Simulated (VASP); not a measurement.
# LiC6 (P6/mmm) in VASP: single point with r2SCAN+rVV10

Aim: the single point of LiC6 with r2SCAN+rVV10.

Everything below comes from runs of VASP 6.6.1. Logs are shortened: lines on timing, memory, paths and dates and some standing lists are left out, and cuts for length are marked.

**1. The cell of the first run**

It takes space group P6/mmm (No. 191, hexagonal). The conventional cell has a = 4.306 Å, b = 4.306 Å, c = 3.617 Å, α = 90.00°, β = 90.00°, γ = 120.00°. Within 1.9 Å of C (site symmetry m2m) lie 3 C at 1.43 to 1.44 Å. Within 3.1 Å of Li (site symmetry 6/mmm) lie 12 C at 2.31 Å.

**2. Single point, r2SCAN+rVV10**

POSCAR

```
LiC6
1.0
    4.3057420000      0.0000000000      0.0000000000
   -2.1528710000      3.7288820000      0.0000000000
    0.0000000000      0.0000000000      3.6173050000
C Li
6 1
Direct
    0.3336430000      0.0000000000      0.5000000000
    0.0000000000      0.3336430000      0.5000000000
    0.6663570000      0.6663570000      0.5000000000
    0.6663570000      0.0000000000      0.5000000000
    0.0000000000      0.6663570000      0.5000000000
    0.3336430000      0.3336430000      0.5000000000
    0.0000000000      0.0000000000      0.0000000000
```

INCAR.step1

```
PREC = Accurate
ENCUT = 520
ISMEAR = 1
SIGMA = 0.1
LREAL = False
LASPH = True
NELM = 100
NBANDS = 22
GGA = PE
ALGO = Normal
EDIFF = 1E-4
LWAVE = True
LCHARG = False
```

INCAR.step2

```
PREC = Accurate
ENCUT = 520
EDIFF = 1E-7
ISMEAR = 1
SIGMA = 0.1
LREAL = False
LASPH = True
NELM = 100
ALGO = Normal
ISIF = 2
LWAVE = False
LCHARG = False
METAGGA = R2SCAN
LMIXTAU = True
LUSE_VDW = True
IVDW_NL = 2
BPARAM = 11.95
CPARAM = 0.0093
NBANDS = 22
ISTART = 1
```

KPOINTS

```
regular mesh
0
Gamma
  15 15 14
```

Potentials or basis: VASP PAW PBE potentials, release 64 (C, Li_sv).

Launch:

```sh
$ cat potpaw_PBE.64/C/POTCAR potpaw_PBE.64/Li_sv/POTCAR > POTCAR
$ cp INCAR.step1 INCAR
$ mpirun -np 1 vasp_std > vasp.out
$ cp INCAR.step2 INCAR
$ mpirun -np 1 vasp_std > vasp.out
```

OUTCAR:

```text
PREC = Accurate
   ENCUT = 520
   EDIFF = 1E-7
   ISMEAR = 1
   LREAL = False
   LASPH = True
   NELM = 100
   ISIF = 2
   METAGGA = R2SCAN
   IVDW_NL = 2
   BPARAM = 11.95
   ISTART = 1

 ion  position               nearest neighbor table
   1  0.334  0.000  0.500-   4 1.43   5 1.44   6 1.44   7 2.31   7 2.31
   2  0.000  0.334  0.500-   5 1.43   6 1.44   4 1.44   7 2.31   7 2.31
   3  0.666  0.666  0.500-   6 1.43   5 1.44   4 1.44   7 2.31   7 2.31
   4  0.666  0.000  0.500-   1 1.43   2 1.44   3 1.44   7 2.31   7 2.31
   5  0.000  0.666  0.500-   2 1.43   3 1.44   1 1.44   7 2.31   7 2.31
   6  0.334  0.334  0.500-   3 1.43   2 1.44   1 1.44   7 2.31   7 2.31
   7  0.000  0.000  0.000-   1 2.31   4 2.31   1 2.31   4 2.31   5 2.31   6 2.31   3 2.31   2 2.31
                             3 2.31   2 2.31   5 2.31   6 2.31

  LATTYP: Found a hexagonal cell.
 ALAT       =     4.3057420000
 C/A-ratio  =     0.8401118785

  Lattice vectors:

 A1 = (   4.3057420000,   0.0000000000,   0.0000000000)
 A2 = (  -2.1528710000,   3.7288820000,   0.0000000000)
 A3 = (   0.0000000000,   0.0000000000,   3.6173050000)

Analysis of symmetry for initial positions (statically):
=====================================================================
 Subroutine PRICEL returns:
 Original cell was already a primitive cell.

 Routine SETGRP: Setting up the symmetry group for a
 hexagonal supercell.

 Subroutine GETGRP returns: Found 24 space group operations
 (whereof 24 operations were pure point group operations)
 out of a pool of 24 trial point group operations.

The static configuration has the point symmetry D_6h.

Analysis of symmetry for dynamics (positions and initial velocities):
=====================================================================
 Subroutine PRICEL returns:
 Original cell was already a primitive cell.

 Routine SETGRP: Setting up the symmetry group for a
 hexagonal supercell.

 Subroutine GETGRP returns: Found 24 space group operations
 (whereof 24 operations were pure point group operations)
 out of a pool of 24 trial point group operations.

The dynamic configuration has the point symmetry D_6h.

 Subroutine INISYM returns: Found 24 space group operations
 (whereof 24 operations are pure point group operations),
 and found     1 'primitive' translations

----------------------------------------------------------------------------------------
[... 102 lines left out ...]
   NELM   =    100;   NELMIN=  2; NELMDL=  0     # of ELM steps
   EDIFF  = 0.1E-06   stopping-criterion for ELM
   LREAL  =      F    real-space projection
   EDIFFG = 0.1E-05   stopping-criterion for IOM
   NSW    =      0    number of steps for IOM
   IBRION =     -1    ionic relax: 0-MD 1-quasi-New 2-CG
   NFREE  =      0    steps in history (QN), initial steepest desc. (CG)
   ISIF   =      2    stress and relaxation
   ISYM   =      2    0-nonsym 1-usesym 2-fastsym
   POTIM  = 0.5000    time-step for ionic-motion
   TEBEG  =    0.0;   TEEND  =   0.0 temperature during run
   PSTRESS=    0.0 pullay stress
   NELECT =      27.0000    total number of electrons
   NUPDOWN=      -1.0000    fix difference up-down
   EMIN   =  10.00;   EMAX   =-10.00  energy-range for DOS
   EFERMI =   0.00;   METHOD = LEGACY
   ISMEAR =     1;   SIGMA  =   0.10  broadening in eV -4-tet -1-fermi 0-gaus
   EFERMI_NEDOS =   21; number of points for ismear=-14 and -15
   IALGO  =     38    algorithm
   IMIX   =      4    mixing-type and parameters
     AMIX     =   0.40;   BMIX     =  1.00
     AMIX_MAG =   1.60;   BMIX_MAG =  1.00
  volume/ion in A,a.u.               =       8.30        55.99
  Fermi-wavevector in a.u.,A,eV,Ry     =   1.268213  2.396575 21.883120  1.608364
  Thomas-Fermi vector in A             =   2.401320
   LORBIT       =      0    0 simple, 1 ext, 2 COOP (PROOUT), +10 PAW based schemes
   METAGGA = R2SCAN    functional components
   LHFCALC =     F    Hartree Fock is set to
   AEXX    =    0.0000 exact exchange contribution
   IVDW_NL    =     2    kernel type
   BPARAM     =11.9500
   IVDW    =     0    specifies the selected vdW correction
   LEPSILON=     F    determine dielectric tensor
   LRPA    =     F    only Hartree local field effects (RPA)
 non-spin polarized calculation
 Methfessel and Paxton  Order N= 1 SIGMA  =   0.10
  energy-cutoff  :      520.00
  volume of cell :       58.08
 maximum number of plane-waves:      1585
   NGX = 17   NGY = 17   NGZ = 13

 number of electron      27.0000007 magnetization

 Free energy of the ion-electron system (eV)
  ---------------------------------------------------
  ext. energy  EPLUGINS =         0.00000000
  ---------------------------------------------------
  free energy    TOTEN  =       -61.73191232 eV

  energy without entropy =      -61.73210635  energy(sigma->0) =      -61.73197700

 E-fermi :   6.5735     XC(G=0): -11.2876

 val. band max:        6.5502187868   @ k =   0.1333   0.1333   0.2857
 cond. band min:       6.5823354008   @ k =   0.2000  -0.0000   0.3571
 fundamental gap:      0.0321166139
 Fermi energy:         6.5735369746

 k-point     1 :       0.0000    0.0000    0.0000
  band No.  band energies     occupation
      1     -42.7188      2.00000
      2     -15.5686      2.00000
      3      -8.5258      2.00000
      4      -8.5258      2.00000
      5      -8.1959      2.00000
      6      -8.1959      2.00000
[... 589 lines left out ...]
     21      13.3674      0.00000
     22      13.5720      0.00000

 [... further k-points ...]
[... 5 lines left out ...]
  --------------------------------------------------------------------------------------
  -------------------------------------------------------------------------------------
  Total        0.3083278      0.3083278     -0.0859979      0.0000000     -0.0000000      0.0000000
  in kB        8.5057271      8.5057273     -2.3723920      0.0000000     -0.0000000      0.0000000
  external PRESSURE =       4.8796875 kB  Pullay stress =       0.0000000 kB

 VOLUME and BASIS-vectors are now :
 -----------------------------------------------------------------------------
  energy-cutoff  :      520.00
  volume of cell :       58.08
      direct lattice vectors                 reciprocal lattice vectors
     4.305742000  0.000000000  0.000000000     0.232248007  0.134088448  0.000000000
    -2.152871000  3.728882000  0.000000000     0.000000000  0.268176896  0.000000000
     0.000000000  0.000000000  3.617305000     0.000000000  0.000000000  0.276448903

 POSITION                                       TOTAL-FORCE (eV/Angst)
 -----------------------------------------------------------------------------------
      1.43658      0.00000      1.80865        -0.006151      0.000000     -0.000000
     -0.71829      1.24412      1.80865         0.003076     -0.005327      0.000000
      1.43458      2.48477      1.80865         0.003076      0.005327     -0.000000
      2.86916      0.00000      1.80865         0.006151      0.000000      0.000000
     -1.43458      2.48477      1.80865        -0.003076      0.005327     -0.000000
      0.71829      1.24412      1.80865        -0.003076     -0.005327      0.000000
      0.00000      0.00000      0.00000         0.000000      0.000000      0.000000
 -----------------------------------------------------------------------------------
    total drift:                               -0.000000     -0.000000     -0.000000

  FREE ENERGIE OF THE ION-ELECTRON SYSTEM (eV)
  ---------------------------------------------------
  free  energy   TOTEN  =       -61.7319123202 eV

  energy  without entropy=      -61.7321063507  energy(sigma->0) =      -61.73197700
```

OSZICAR.step1:

```text
N       E                     dE             d eps       ncg     rms          rms(c)
DAV:   1     0.929862587491E+02    0.92986E+02   -0.12854E+04  9504   0.115E+03
DAV:   2    -0.532636509603E+02   -0.14625E+03   -0.14095E+03 12474   0.244E+02
DAV:   3    -0.606278309721E+02   -0.73642E+01   -0.73061E+01 14160   0.516E+01
DAV:   4    -0.609188812632E+02   -0.29105E+00   -0.29059E+00 15260   0.890E+00
DAV:   5    -0.609230685194E+02   -0.41873E-02   -0.41869E-02 13672   0.105E+00    0.106E+01
DAV:   6    -0.580532870962E+02    0.28698E+01   -0.27625E+00 11220   0.845E+00    0.609E+00
DAV:   7    -0.572861956313E+02    0.76709E+00   -0.26944E+00 11628   0.837E+00    0.193E+00
DAV:   8    -0.573123485314E+02   -0.26153E-01   -0.19608E-01 12084   0.226E+00    0.274E-01
DAV:   9    -0.573102924886E+02    0.20560E-02   -0.10052E-02 13012   0.533E-01    0.127E-01
DAV:  10    -0.573108060149E+02   -0.51353E-03   -0.14288E-03 11720   0.218E-01    0.686E-02
DAV:  11    -0.573108063158E+02   -0.30088E-06   -0.90174E-05 10238   0.624E-02
   1 F= -.57310806E+02 E0= -.57310889E+02  d E =0.246767E-03
```

Run time: 13 min. Hardware: 1 thread of AMD EPYC 9R45 (Zen 5), shared host; peak memory 0.41 GiB.

Results:

```yaml
Free_energy: -61.7319 eV
Largest_force: 0.006 eV/Å
Band_gap_on_the_k_mesh: zero (an odd number of electrons rules out a gap without spin polarisation)
```

Forces in eV/Å, atoms in the order of the input:
```
C   -0.006  0.000  0.000
C    0.003 -0.005  0.000
C    0.003  0.005  0.000
C    0.006  0.000  0.000
C   -0.003  0.005  0.000
C   -0.003 -0.005  0.000
Li   0.000  0.000  0.000
```

Caveat: the cutoff is under 1.25 times the usual one of these potentials, so pressure, stress and relaxed cells hold a basis-set (Pulay) error; the PAW data sets were made with another functional, which shifts forces and pressure a little; an odd number of electrons without spin polarisation forces a metal; a magnetic or distorted state may lie lower.

The gap in the log of VASP goes by the Fermi energy; the results here count the filled bands.